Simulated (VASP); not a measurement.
Level of theory: vdW-DF2, VASP's PBE PAW potentials (set 64) (plane waves; VASP).

Input for VASP

**INCAR**
```
SYSTEM=Be
PREC=Accurate; ENCUT=520; LREAL=.FALSE.
LASPH=.TRUE.
EDIFF=1E-6; NELM=100; ALGO=Normal
ISMEAR=1; SIGMA=0.1
GGA=ML; LUSE_VDW=.TRUE.; AGGAC=0.0
ZAB_VDW=-1.8867
IBRION=2; NSW=60; ISIF=3
EDIFFG=-0.01
LWAVE=.FALSE.; LCHARG=.FALSE.
```

File KPOINTS:
```
Automatic mesh
0
Gamma
16 16 9
0 0 0
```

POSCAR:
```
Be
1
    1.1450000000    -1.9831980000     0.0000000000
    1.1450000000     1.9831980000     0.0000000000
    0.0000000000     0.0000000000     3.5800000000
Be
2
Direct
  0.3333330000   0.6666670000   0.2500000000
  0.6666670000   0.3333330000   0.7500000000
```

POTCAR, in this order: Be (PBE.64 set). Program: vasp_std.

Output

**OSZICAR**
```
       N       E                     dE             d eps       ncg     rms          rms(c)
DAV:   1    -0.406796370388E+00   -0.40680E+00   -0.17904E+03  1824   0.546E+02
DAV:   2    -0.584152605512E+01   -0.54347E+01   -0.50830E+01  2724   0.640E+01
DAV:   3    -0.587887439188E+01   -0.37348E-01   -0.37345E-01  2370   0.505E+00
DAV:   4    -0.587892572949E+01   -0.51338E-04   -0.51337E-04  2670   0.169E-01
DAV:   5    -0.587892576515E+01   -0.35664E-07   -0.36631E-07  2340   0.254E-03    0.113E+00
DAV:   6    -0.580547129359E+01    0.73454E-01   -0.12047E-02  2058   0.113E+00    0.689E-01
DAV:   7    -0.577778633270E+01    0.27685E-01   -0.12114E-02  2214   0.122E+00    0.508E-02
DAV:   8    -0.577782530380E+01   -0.38971E-04   -0.46778E-05  2550   0.106E-01    0.235E-02
DAV:   9    -0.577778502755E+01    0.40276E-04   -0.27920E-05  1974   0.831E-02    0.273E-03
DAV:  10    -0.577778211864E+01    0.29089E-05   -0.76277E-07  2190   0.145E-02    0.581E-04
DAV:  11    -0.577778166145E+01    0.45720E-06   -0.69299E-08  1182   0.387E-03
   1 F= -.57777817E+01 E0= -.57777269E+01  d E =-.577778E+01
       N       E                     dE             d eps       ncg     rms          rms(c)
DAV:   1    -0.578589600412E+01   -0.81139E-02   -0.26112E-02  1884   0.215E+00    0.619E-02
DAV:   2    -0.578571097650E+01    0.18503E-03   -0.54526E-05  2856   0.726E-02    0.402E-02
DAV:   3    -0.578564453412E+01    0.66442E-04   -0.85872E-05  2010   0.925E-02    0.416E-03
DAV:   4    -0.578563590687E+01    0.86272E-05   -0.18026E-06  2274   0.160E-02    0.993E-04
DAV:   5    -0.578563497105E+01    0.93582E-06   -0.12181E-07  1140   0.462E-03
   2 F= -.57856350E+01 E0= -.57855760E+01  d E =-.785331E-02
       N       E                     dE             d eps       ncg     rms          rms(c)
DAV:   1    -0.578577087890E+01   -0.13497E-03   -0.51073E-04  1878   0.301E-01    0.872E-03
DAV:   2    -0.578576859987E+01    0.22790E-05   -0.10993E-06  2868   0.105E-02    0.566E-03
DAV:   3    -0.578576985155E+01   -0.12517E-05   -0.17244E-06  1962   0.134E-02    0.599E-04
DAV:   4    -0.578576938850E+01    0.46305E-06   -0.36576E-08   948   0.236E-03
   3 F= -.57857694E+01 E0= -.57857099E+01  d E =-.798773E-02
       N       E                     dE             d eps       ncg     rms          rms(c)
DAV:   1    -0.578576757588E+01    0.22757E-05   -0.13140E-05  1878   0.486E-02    0.143E-03
DAV:   2    -0.578576772588E+01   -0.14999E-06   -0.28866E-08  1224   0.177E-03
   4 F= -.57857677E+01 E0= -.57857081E+01  d E =-.798606E-02
       N       E                     dE             d eps       ncg     rms          rms(c)
DAV:   1    -0.578581152238E+01   -0.43946E-04   -0.47094E-04  2250   0.147E-01    0.815E-03
DAV:   2    -0.578581182452E+01   -0.30214E-06   -0.21276E-06  2202   0.144E-02
   5 F= -.57858118E+01 E0= -.57857495E+01  d E =-.440986E-04
```

OUTCAR:
```
------------------------ aborting loop because EDIFF is reached ----------------------------------------
  FORCE on cell =-STRESS in cart. coord.  units (eV):
  Direction    XX          YY          ZZ          XY          YZ          ZX
  --------------------------------------------------------------------------------------
  Total        0.0045464      0.0045464      0.0121896      0.0000000      0.0000000      0.0000000
  in kB        0.4649190      0.4649189      1.2465085      0.0000000      0.0000000      0.0000000
  external PRESSURE =       0.7254488 kB  Pullay stress =       0.0000000 kB
  volume of cell :       15.67
      direct lattice vectors                 reciprocal lattice vectors
     1.130284921 -1.957710743  0.000000000     0.442366337 -0.255400345 -0.000000000
     1.130284921  1.957710743 -0.000000000     0.442366337  0.255400345 -0.000000000
     0.000000000  0.000000000  3.540279402     0.000000000  0.000000000  0.282463582
 POSITION                                       TOTAL-FORCE (eV/Angst)
 -----------------------------------------------------------------------------------
      1.13028      0.65257      0.88507        -0.000000     -0.000000      0.000000
      1.13028     -0.65257      2.65521         0.000000      0.000000      0.000000
 -----------------------------------------------------------------------------------
    total drift:                                0.000000     -0.000003      0.000005
  FREE ENERGIE OF THE ION-ELECTRON SYSTEM (eV)
  ---------------------------------------------------
  free  energy   TOTEN  =        -5.7858118245 eV

  energy  without entropy=       -5.7856249705  energy(sigma->0) =       -5.78574954

 reached required accuracy - stopping structural energy minimisation
```
(Selected blocks of OUTCAR.)

**CONTCAR**
```
Be
   1.00000000000000
     1.1302849213167774   -1.9577107428113223    0.0000000000000000
     1.1302849213167774    1.9577107428113223   -0.0000000000000000
     0.0000000000000000    0.0000000000000000    3.5402794016149395
  Be
     2
Direct
     0.3333330000000032    0.6666669999999968    0.2500000000000000
     0.6666669999999968    0.3333330000000032    0.7500000000000000
```

**OUTCAR**
```
 val. band max:        6.9599458284   @ k =   0.3125   0.1250   0.0000

 cond. band min:       7.0049389825   @ k =   0.2500   0.2500   0.1111


 Fermi energy:         6.9846088703

 k-point     1 :       0.0000    0.0000    0.0000
  band No.  band energies     occupation
      1      -4.2936      2.00000
      2       2.6112      2.00000
      3       8.3164     -0.00000
      4      22.7137      0.00000
      5      22.7138      0.00000
      6      25.6081      0.00000

 k-point     2 :       0.0625    0.0000    0.0000
  band No.  band energies     occupation
      1      -4.1820      2.00000
      2       2.7582      2.00000
      3       8.3447     -0.00000
      4      21.8528      0.00000
      5      22.0654      0.00000
      6      25.6170      0.00000

 k-point     3 :       0.1250    0.0000    0.0000
  band No.  band energies     occupation
      1      -3.8471      2.00000
      2       3.1986      2.00000
      3       8.4190     -0.00000
      4      19.8004      0.00000
      5      20.8134      0.00000
      6      25.5364      0.00000

 k-point     4 :       0.1875    0.0000    0.0000
  band No.  band energies     occupation
      1      -3.2884      2.00000
      2       3.9303      2.00000
      3       8.4917     -0.00000
      4      17.3717      0.00000
      5      19.5308      0.00000
      6      25.0421      0.00000

 k-point     5 :       0.2500    0.0000    0.0000
  band No.  band energies     occupation
      1      -2.5065      2.00000
      2       4.9488      2.00000
      3       8.4142     -0.00000
      4      15.1577      0.00000
      5      18.3971      0.00000
      6      22.8396      0.00000

 k-point     6 :       0.3125    0.0000    0.0000
  band No.  band energies     occupation
      1      -1.5048      2.00000
      2       6.2445      2.00000
      3       7.8482     -0.00000
      4      13.7024      0.00000
      5      17.4800      0.00000
      6      20.1254      0.00000
...
```

Energy and stress use the plane-wave basis of the starting cell.

The crystal is Be in the hcp structure, a metal: the "val. band max" and "cond. band min" in the log are only levels on the k-mesh on either side of the Fermi energy, not the edges of a gap. This run relaxes it. Symmetry was kept, so distortions that lower it aren't found.
